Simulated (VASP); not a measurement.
Method: PBE GGA, VASP's PBE PAW potentials (set 64) (plane waves; VASP).

VASP ran on this input.

File POSCAR:
```
Ta54
1
    9.9000000000     0.0000000000     0.0000000000
    0.0000000000     9.9000000000     0.0000000000
    0.0000000000     0.0000000000     9.9000000000
Ta
54
Direct
  0.0000000000   0.0000000000   0.0000000000
  0.3333330000   0.0000000000   0.0000000000
  0.6666670000   0.0000000000   0.0000000000
  0.0000000000   0.3333330000   0.0000000000
  0.0000000000   0.0000000000   0.3333330000
  0.1666670000   0.1666670000   0.1666670000
  0.3333330000   0.3333330000   0.0000000000
  0.3333330000   0.0000000000   0.3333330000
  0.5000000000   0.1666670000   0.1666670000
  0.6666670000   0.3333330000   0.0000000000
  0.6666670000   0.0000000000   0.3333330000
  0.8333330000   0.1666670000   0.1666670000
  0.0000000000   0.6666670000   0.0000000000
  0.0000000000   0.3333330000   0.3333330000
  0.1666670000   0.5000000000   0.1666670000
  0.3333330000   0.6666670000   0.0000000000
  0.0000000000   0.0000000000   0.6666670000
  0.1666670000   0.1666670000   0.5000000000
  0.3333330000   0.3333330000   0.3333330000
  0.5000000000   0.5000000000   0.1666670000
  0.6666670000   0.6666670000   0.0000000000
  0.3333330000   0.0000000000   0.6666670000
  0.5000000000   0.1666670000   0.5000000000
  0.6666670000   0.3333330000   0.3333330000
  0.8333330000   0.5000000000   0.1666670000
  0.6666670000   0.0000000000   0.6666670000
  0.8333330000   0.1666670000   0.5000000000
  0.0000000000   0.6666670000   0.3333330000
  0.1666670000   0.8333330000   0.1666670000
  0.0000000000   0.3333330000   0.6666670000
  0.1666670000   0.5000000000   0.5000000000
  0.3333330000   0.6666670000   0.3333330000
  0.5000000000   0.8333330000   0.1666670000
  0.1666670000   0.1666670000   0.8333330000
  0.3333330000   0.3333330000   0.6666670000
  0.5000000000   0.5000000000   0.5000000000
  0.6666670000   0.6666670000   0.3333330000
  0.8333330000   0.8333330000   0.1666670000
  0.5000000000   0.1666670000   0.8333330000
  0.6666670000   0.3333330000   0.6666670000
  0.8333330000   0.5000000000   0.5000000000
  0.8333330000   0.1666670000   0.8333330000
  0.0000000000   0.6666670000   0.6666670000
  0.1666670000   0.8333330000   0.5000000000
  0.1666670000   0.5000000000   0.8333330000
  0.3333330000   0.6666670000   0.6666670000
  0.5000000000   0.8333330000   0.5000000000
  0.5000000000   0.5000000000   0.8333330000
  0.6666670000   0.6666670000   0.6666670000
  0.8333330000   0.8333330000   0.5000000000
  0.8333330000   0.5000000000   0.8333330000
  0.1666670000   0.8333330000   0.8333330000
  0.5000000000   0.8333330000   0.8333330000
  0.8333330000   0.8333330000   0.8333330000
```

### INCAR
```
NELM = 100
LWAVE = F
RANDOM_SEED = 662627 0 0
MDALGO = 2
ISYM = 0
PREC = Normal
POTIM = 2.5   # step
TEBEG = 2500
LREAL = Auto   # projection in real space or not
SYSTEM = Ta54
EDIFF = 1E-5   # SCF stop (eV)
ALGO = Fast   # Davidson, then RMM-DIIS
SMASS = 0
IBRION = 0
TEEND = 2500
ISIF = 2   # forces and stress, cell fixed
GGA = PE
NELMIN = 4
LCHARG = F
ENCUT = 300   # plane-wave cut-off (eV)
SIGMA = 0.2154   # width (eV)
NSW = 200
ISMEAR = -1   # Fermi-Dirac
```

KPOINTS:
```
Automatic mesh
0
Gamma
1 1 1
0 0 0
```

POTCAR, in this order: Ta (PBE.64 set). Program: vasp_gam.

The resulting files:

### OSZICAR
```
...
       N       E                     dE             d eps       ncg     rms          rms(c)
DAV:   1    -0.620732294299E+03   -0.59268E-01   -0.51404E-02   648   0.622E-01    0.328E-02
RMM:   2    -0.620732407756E+03   -0.11346E-03   -0.24227E-03   330   0.108E-01    0.168E-02
RMM:   3    -0.620732489037E+03   -0.81281E-04   -0.82320E-04   416   0.310E-02    0.128E-02
RMM:   4    -0.620732540341E+03   -0.51304E-04   -0.51865E-04   384   0.121E-02    0.130E-02
RMM:   5    -0.620732561611E+03   -0.21270E-04   -0.21773E-04   212   0.574E-03    0.109E-02
RMM:   6    -0.620732582219E+03   -0.20608E-04   -0.20970E-04   197   0.434E-03    0.494E-03
RMM:   7    -0.620732595099E+03   -0.12880E-04   -0.13038E-04   192   0.351E-03    0.289E-03
RMM:   8    -0.620732608453E+03   -0.13354E-04   -0.13404E-04   156   0.269E-03    0.222E-03
RMM:   9    -0.620732617416E+03   -0.89625E-05   -0.89766E-05   113   0.228E-03
    191 T=  1930. E= -.62497081E+03 F= -.62073262E+03 E0= -.61645387E+03  EK= 0.13221E+02 SP= -.18E+02 SK= 0.13E+00
       N       E                     dE             d eps       ncg     rms          rms(c)
DAV:   1    -0.620842209166E+03   -0.10960E+00   -0.40329E-02   640   0.616E-01    0.352E-02
RMM:   2    -0.620842379738E+03   -0.17057E-03   -0.30009E-03   337   0.108E-01    0.168E-02
RMM:   3    -0.620842525684E+03   -0.14595E-03   -0.14797E-03   480   0.364E-02    0.174E-02
RMM:   4    -0.620842559827E+03   -0.34144E-04   -0.35730E-04   403   0.143E-02    0.129E-02
RMM:   5    -0.620842567901E+03   -0.80740E-05   -0.88707E-05   252   0.662E-03
    192 T=  1914. E= -.62497111E+03 F= -.62084257E+03 E0= -.61656419E+03  EK= 0.13112E+02 SP= -.17E+02 SK= 0.66E-01
       N       E                     dE             d eps       ncg     rms          rms(c)
DAV:   1    -0.621003838240E+03   -0.16128E+00   -0.35239E-02   648   0.606E-01    0.232E-02
RMM:   2    -0.621003889963E+03   -0.51723E-04   -0.17798E-03   333   0.941E-02    0.216E-02
RMM:   3    -0.621003961526E+03   -0.71564E-04   -0.72516E-04   422   0.263E-02    0.197E-02
RMM:   4    -0.621003986300E+03   -0.24774E-04   -0.25141E-04   322   0.100E-02    0.180E-02
RMM:   5    -0.621004002963E+03   -0.16663E-04   -0.17172E-04   212   0.557E-03    0.142E-02
RMM:   6    -0.621004013375E+03   -0.10412E-04   -0.10706E-04   194   0.464E-03    0.573E-03
RMM:   7    -0.621004024101E+03   -0.10726E-04   -0.10847E-04   188   0.351E-03    0.594E-03
RMM:   8    -0.621004031104E+03   -0.70033E-05   -0.71455E-05   140   0.267E-03
    193 T=  1917. E= -.62497109E+03 F= -.62100403E+03 E0= -.61672678E+03  EK= 0.13131E+02 SP= -.17E+02 SK= 0.22E-01
       N       E                     dE             d eps       ncg     rms          rms(c)
DAV:   1    -0.621216762903E+03   -0.21274E+00   -0.33537E-02   624   0.610E-01    0.501E-02
RMM:   2    -0.621216962403E+03   -0.19950E-03   -0.33466E-03   340   0.103E-01    0.185E-02
RMM:   3    -0.621217132554E+03   -0.17015E-03   -0.17270E-03   485   0.359E-02    0.130E-02
RMM:   4    -0.621217186652E+03   -0.54098E-04   -0.57360E-04   411   0.149E-02    0.880E-03
RMM:   5    -0.621217206804E+03   -0.20152E-04   -0.21731E-04   255   0.713E-03    0.590E-03
RMM:   6    -0.621217222469E+03   -0.15665E-04   -0.15854E-04   217   0.476E-03    0.364E-03
RMM:   7    -0.621217236208E+03   -0.13739E-04   -0.13757E-04   202   0.366E-03    0.159E-03
RMM:   8    -0.621217247776E+03   -0.11568E-04   -0.11561E-04   176   0.295E-03    0.639E-04
RMM:   9    -0.621217257994E+03   -0.10217E-04   -0.10203E-04   133   0.249E-03    0.501E-04
RMM:  10    -0.621217266868E+03   -0.88738E-05   -0.88671E-05   115   0.223E-03
    194 T=  1938. E= -.62497096E+03 F= -.62121727E+03 E0= -.61694129E+03  EK= 0.13276E+02 SP= -.17E+02 SK= 0.18E-02
       N       E                     dE             d eps       ncg     rms          rms(c)
DAV:   1    -0.621480773807E+03   -0.26352E+00   -0.47154E-02   648   0.613E-01    0.280E-02
RMM:   2    -0.621480845269E+03   -0.71463E-04   -0.19940E-03   331   0.983E-02    0.161E-02
RMM:   3    -0.621480899382E+03   -0.54112E-04   -0.54999E-04   395   0.277E-02    0.128E-02
RMM:   4    -0.621480928695E+03   -0.29314E-04   -0.29690E-04   348   0.110E-02    0.132E-02
RMM:   5    -0.621480941562E+03   -0.12866E-04   -0.13183E-04   218   0.556E-03    0.118E-02
RMM:   6    -0.621480952159E+03   -0.10598E-04   -0.10878E-04   192   0.415E-03    0.590E-03
RMM:   7    -0.621480960176E+03   -0.80170E-05   -0.80983E-05   191   0.352E-03
    195 T=  1977. E= -.62497072E+03 F= -.62148096E+03 E0= -.61720614E+03  EK= 0.13545E+02 SP= -.17E+02 SK= 0.33E-02
       N       E                     dE             d eps       ncg     rms          rms(c)
DAV:   1    -0.621792179941E+03   -0.31123E+00   -0.38296E-02   656   0.616E-01    0.455E-02
RMM:   2    -0.621792312637E+03   -0.13270E-03   -0.27153E-03   340   0.986E-02    0.199E-02
RMM:   3    -0.621792463452E+03   -0.15082E-03   -0.15327E-03   473   0.327E-02    0.146E-02
RMM:   4    -0.621792492184E+03   -0.28732E-04   -0.31205E-04   379   0.132E-02    0.997E-03
RMM:   5    -0.621792502385E+03   -0.10201E-04   -0.11120E-04   263   0.649E-03    0.744E-03
RMM:   6    -0.621792509562E+03   -0.71764E-05   -0.73379E-05   211   0.431E-03
    196 T=  2034. E= -.62497033E+03 F= -.62179251E+03 E0= -.61751857E+03  EK= 0.13933E+02 SP= -.17E+02 SK= 0.22E-01
       N       E                     dE             d eps       ncg     rms          rms(c)
DAV:   1    -0.622147785685E+03   -0.35528E+00   -0.39493E-02   648   0.629E-01    0.279E-02
RMM:   2    -0.622147850954E+03   -0.65269E-04   -0.19909E-03   330   0.988E-02    0.192E-02
RMM:   3    -0.622147913835E+03   -0.62881E-04   -0.64068E-04   412   0.280E-02    0.166E-02
RMM:   4    -0.622147944950E+03   -0.31115E-04   -0.31577E-04   351   0.106E-02    0.165E-02
RMM:   5    -0.622147960486E+03   -0.15536E-04   -0.15962E-04   217   0.538E-03    0.147E-02
RMM:   6    -0.622147973068E+03   -0.12582E-04   -0.13000E-04   191   0.422E-03    0.698E-03
RMM:   7    -0.622147982563E+03   -0.94949E-05   -0.94939E-05   187   0.366E-03
    197 T=  2107. E= -.62496990E+03 F= -.62214798E+03 E0= -.61787426E+03  EK= 0.14432E+02 SP= -.17E+02 SK= 0.52E-01
       N       E                     dE             d eps       ncg     rms          rms(c)
DAV:   1    -0.622541979505E+03   -0.39401E+00   -0.33715E-02   656   0.637E-01    0.516E-02
RMM:   2    -0.622542096497E+03   -0.11699E-03   -0.26790E-03   336   0.101E-01    0.222E-02
RMM:   3    -0.622542240836E+03   -0.14434E-03   -0.14832E-03   472   0.333E-02    0.154E-02
RMM:   4    -0.622542271881E+03   -0.31045E-04   -0.33846E-04   399   0.138E-02    0.105E-02
RMM:   5    -0.622542279836E+03   -0.79546E-05   -0.91689E-05   260   0.668E-03
    198 T=  2194. E= -.62496959E+03 F= -.62254228E+03 E0= -.61826763E+03  EK= 0.15032E+02 SP= -.18E+02 SK= 0.85E-01
       N       E                     dE             d eps       ncg     rms          rms(c)
DAV:   1    -0.622968873489E+03   -0.42660E+00   -0.40535E-02   648   0.653E-01    0.271E-02
RMM:   2    -0.622968937264E+03   -0.63775E-04   -0.20739E-03   330   0.103E-01    0.255E-02
RMM:   3    -0.622969012151E+03   -0.74887E-04   -0.75750E-04   419   0.292E-02    0.228E-02
RMM:   4    -0.622969048206E+03   -0.36055E-04   -0.36720E-04   353   0.110E-02    0.223E-02
RMM:   5    -0.622969064810E+03   -0.16604E-04   -0.16960E-04   214   0.550E-03    0.187E-02
RMM:   6    -0.622969078569E+03   -0.13759E-04   -0.14297E-04   197   0.457E-03    0.768E-03
RMM:   7    -0.622969088087E+03   -0.95183E-05   -0.93964E-05   193   0.411E-03
    199 T=  2295. E= -.62496946E+03 F= -.62296909E+03 E0= -.61869219E+03  EK= 0.15720E+02 SP= -.18E+02 SK= 0.12E+00
       N       E                     dE             d eps       ncg     rms          rms(c)
DAV:   1    -0.623420607205E+03   -0.45153E+00   -0.31419E-02   640   0.668E-01    0.698E-02
RMM:   2    -0.623420712397E+03   -0.10519E-03   -0.27566E-03   333   0.106E-01    0.275E-02
RMM:   3    -0.623420838386E+03   -0.12599E-03   -0.12993E-03   470   0.344E-02    0.130E-02
RMM:   4    -0.623420872886E+03   -0.34500E-04   -0.37805E-04   411   0.142E-02    0.832E-03
RMM:   5    -0.623420882976E+03   -0.10090E-04   -0.11602E-04   253   0.710E-03    0.571E-03
RMM:   6    -0.623420890743E+03   -0.77665E-05   -0.78806E-05   208   0.462E-03
    200 T=  2405. E= -.62496961E+03 F= -.62342089E+03 E0= -.61914000E+03  EK= 0.16477E+02 SP= -.18E+02 SK= 0.13E+00
```

OUTCAR:
```
------------------------ aborting loop because EDIFF is reached ----------------------------------------
  FORCE on cell =-STRESS in cart. coord.  units (eV):
  Direction    XX          YY          ZZ          XY          YZ          ZX
  --------------------------------------------------------------------------------------
  Total       76.4501474     81.1916885     77.0592528      2.7551351     -0.3761308     -4.0873508
  in kB      126.2360293    134.0653579    127.2417965      4.5493347     -0.6210748     -6.7491163
  external PRESSURE =     129.1810612 kB  Pullay stress =       0.0000000 kB
  kinetic pressure (ideal gas correction) =     17.72 kB
  total pressure  =    146.90 kB
  Total+kin.   140.614     149.915     150.176       5.555      -3.192      -9.059
  volume of cell :      970.30
      direct lattice vectors                 reciprocal lattice vectors
     9.900000000  0.000000000  0.000000000     0.101010101  0.000000000  0.000000000
     0.000000000  9.900000000  0.000000000     0.000000000  0.101010101  0.000000000
     0.000000000  0.000000000  9.900000000     0.000000000  0.000000000  0.101010101
 POSITION                                       TOTAL-FORCE (eV/Angst)
 -----------------------------------------------------------------------------------
      9.81688      9.73670      0.00809        -0.049093      0.497720     -0.853111
      3.31179      9.70490      0.30690         0.713206      0.693291     -0.935418
      6.35277      0.21489      9.78314        -0.230960     -1.350502      0.675516
      9.88455      2.75792      9.83621         0.901393      2.404138      0.246622
      0.08507      0.07977      3.00024        -0.206658     -1.034368      2.363216
      1.70877      1.66626      1.82595         0.868809      0.439035     -1.684117
      3.37635      3.55795      0.02126        -1.807552     -1.565778      0.270795
      3.28387      9.87438      3.34014        -1.036737     -0.037614     -1.928518
      4.97875      2.07250      1.75407        -1.414619     -1.927443     -1.180507
      6.97921      3.38473      9.80028        -3.057515     -1.536737      2.240545
      6.15044      0.20213      3.32988         2.923626     -0.510315     -1.031306
      8.25205      1.70095      1.61845        -1.005104     -1.796318      0.151284
      9.67953      6.78836      9.56904         0.934901     -0.494198      1.794838
      9.78558      3.20067      3.22764         1.633249      0.408087      1.061533
      1.27460      4.97997      1.56370         1.704203     -1.391642     -0.323154
      3.07534      6.52030      0.04987         0.370356      1.474324     -0.228911
      0.27768      9.83978      6.47769        -2.629230      0.307863      0.120758
      1.69173      1.58388      5.01267        -0.334742      1.508637     -0.932925
      3.35692      3.73467      3.51733         0.324356     -4.271433     -0.915055
      5.10097      4.79049      1.53285         1.150841      2.379249      0.979388
      6.86766      6.81680      0.13788        -1.277643     -0.107345     -0.541563
      3.30818      0.08605      6.26312        -0.221964     -0.545054      2.396324
      4.83011      1.85358      4.77612         0.793476      0.083518      1.872517
      6.72829      3.19192      3.19420         0.515629      1.633329      1.995340
      8.41894      5.12148      1.65437        -0.208230     -1.113050     -0.012423
      6.54342      9.84001      6.52736        -1.746592      1.492195     -0.521679
      8.46083      1.53823      4.88689        -0.886562     -0.009552      0.620321
      0.11953      6.50907      3.37799        -1.862732      0.315539     -0.152972
      1.43254      8.12157      1.53157         1.141950      0.137307      1.166266
      0.18098      3.22997      6.81306        -0.392340     -1.757663      0.137858
      1.56166      4.79990      5.11559         0.033459      0.869777     -0.058186
      3.26115      6.14251      3.25491        -0.471334      3.682056     -0.601408
      5.09639      7.93358      1.68254        -1.404503      0.697184     -0.362586
      1.88248      1.52433      8.42705         0.486929     -0.525861     -1.153357
      3.46020      3.32878      6.70140        -0.565891      0.633805     -0.360292
      5.30009      5.00261      5.02116        -1.406789      0.002418      0.086767
      7.05014      6.46697      3.41464        -2.571190      0.520039      0.321008
      8.13837      8.40411      1.90267        -0.230192     -0.289381     -0.966791
      5.01325      2.07707      8.30304         0.108044     -2.259900     -0.054216
      6.74827      3.60628      6.90780        -2.346267     -2.723506     -1.117825
      8.32084      4.58044      5.31910        -0.086639      1.342366     -2.891378
      8.06779      1.40649      8.19852         1.909585      1.062850     -0.124094
      9.75931      6.33835      6.67505         0.561711      1.068369     -1.637937
      1.58649      8.06469      4.69410         0.914896      0.772584      1.350017
      1.66439      5.02763      8.23302        -0.110438     -1.376664      0.908536
      3.11219      6.61966      6.61728         2.314114     -0.841460     -1.796275
      4.72582      8.22890      4.60570         1.438102     -1.542976      2.465900
      5.04233      5.30749      8.58031        -0.090250     -0.389671     -2.049359
      6.56520      6.82763      6.51847        -0.838600     -1.287901     -0.010637
      8.16235      8.40304      4.95979         1.090090     -0.234204     -1.112716
      8.21218      4.89652      8.54305         2.820370      2.549304     -2.534439
      1.44828      8.05218      7.91655         1.166764      1.850278      1.952282
      4.61190      8.20948      8.13068         1.090799      1.229417      0.839607
      8.14557      8.30149      7.88961         0.574998      0.853317      2.045949
 -----------------------------------------------------------------------------------
    total drift:                               -0.004512     -0.012542     -0.009966
  FREE ENERGIE OF THE ION-ELECTRON SYSTEM (eV)
  ---------------------------------------------------
  free  energy   TOTEN  =      -623.4208907429 eV

  energy  without entropy=     -614.8591072687  energy(sigma->0) =     -619.13999901
  ENERGY OF THE ELECTRON-ION-THERMOSTAT SYSTEM (eV)
  ---------------------------------------------------
% ion-electron   TOTEN  =      -623.420891  see above
  kinetic energy EKIN   =        16.476748
  kin. lattice  EKIN_LAT=         0.000000  (temperature 2405.08 K)
  nose potential ES     =       -18.160277
  nose kinetic   EPS    =         0.134807
  ---------------------------------------------------
  total energy   ETOTAL =      -624.969613 eV
```
(Selected blocks of OUTCAR.)

File CONTCAR:
```
Ta54
   1.00000000000000
     9.9000000000000004    0.0000000000000000    0.0000000000000000
     0.0000000000000000    9.9000000000000004    0.0000000000000000
     0.0000000000000000    0.0000000000000000    9.9000000000000004
  Ta
    54
Direct
    -0.0083958436009544   -0.0164953635635645    0.0008176238530876
     0.3345246240251905   -0.0197068462343305    0.0309996335764047
     0.6416941493718855    0.0217058143819883   -0.0118042602238133
    -0.0015609125164324    0.2785780268758054   -0.0064431368218008
     0.0085926822578823    0.0080576511216423    0.3030545234303740
     0.1726029095013951    0.1683089389276756    0.1844394244452976
     0.3410453546522544    0.3593889384524564    0.0021471600860370
     0.3317038827859950   -0.0025881248651872    0.3373876187910598
     0.5029043545064887    0.2093434224476858    0.1771783104822827
     0.7049706086076497    0.3418922148845894   -0.0100730966062856
     0.6212563061379637    0.0204171549739874    0.3363516715643504
     0.8335407607879696    0.1718130187960998    0.1634802369775600
    -0.0222699000994869    0.6856930756148423   -0.0334300613692872
    -0.0115574616947108    0.3233001831977882    0.3260238620281661
     0.1287478679148324    0.5030274564709349    0.1579491140560309
     0.3106406701680963    0.6586160929398130    0.0050375862085299
     0.0280486166263477   -0.0060824759894974    0.6543125445374887
     0.1708813199085984    0.1599875478830055    0.5063304425484050
     0.3390827964075274    0.3772390032193043    0.3552855385834910
     0.5152495180892749    0.4838881621369736    0.1548332944263629
     0.6937028674174970    0.6885653098330065    0.0139277433943742
     0.3341596547346705    0.0086918491619551    0.6326380052775328
     0.4878897987625613    0.1872307734397149    0.4824365456867674
     0.6796247825229654    0.3224158317338839    0.3226468680253166
     0.8503975176011538    0.5173208437721341    0.1671084714450423
     0.6609517620616784   -0.0060598385822526    0.6593293940175247
     0.8546295786726229    0.1553771707920539    0.4936247795588668
     0.0120741162916363    0.6574818554683182    0.3412106766752239
     0.1447013888850510    0.8203606687426294    0.1547035970636245
     0.0182803848630673    0.3262600098749351    0.6881877821465098
     0.1577438571032913    0.4848383264007807    0.5167259153235296
     0.3294095733500578    0.6204551551028833    0.3287792198462656
     0.5147870064443874    0.8013718238802546    0.1699540298270130
     0.1901492984290374    0.1539725438376486    0.8512175041661005
     0.3495152216476799    0.3362407839306388    0.6769088857159434
     0.5353629235931818    0.5053143360988622    0.5071877052289729
     0.7121354202078474    0.6532296444112100    0.3449129476892573
     0.8220577245089472    0.8488998401530805    0.1921892438265225
     0.5063889833391907    0.2098051347111713    0.8386913746898371
     0.6816431278111501    0.3642707594096796    0.6977577974883288
     0.8404889243638165    0.4626706160396939    0.5372826731037919
     0.8149283780812543    0.1420694591147859    0.8281333285996929
    -0.0142110589198201    0.6402370504588349    0.6742475534586045
     0.1602514343593986    0.8146146540236425    0.4741518119058633
     0.1681200840575202    0.5078409516976684    0.8316181826223551
     0.3143627981861305    0.6686530216145783    0.6684124445796238
     0.4773558457261943    0.8312021935796501    0.4652226482681244
     0.5093266508088257    0.5361103516521311    0.8666977633433212
     0.6631513984164927    0.6896591771942996    0.6584310986887674
     0.8244797522511738    0.8487916780664716    0.5009890967477025
     0.8295132398845247    0.4945984742251448    0.8629344441226470
     0.1462912904578078    0.8133511558567971    0.7996517472669884
     0.4658486433200458    0.8292405096672456    0.8212804418595873
     0.8227853269211948    0.8385339929644577    0.7969302477666392
```

At this cut-off the stress carries a Pulay error, which pulls relaxed volumes low.

The cell is a supercell, built from Ta (bcc). Its lattice is the typed one, not relaxed at this level. The metal is sampled at Γ only, which in so small a cell shifts the pressure and forces. The run is short and its temperature swings widely about the set value, so the last step is a snapshot, not an equilibrium average.
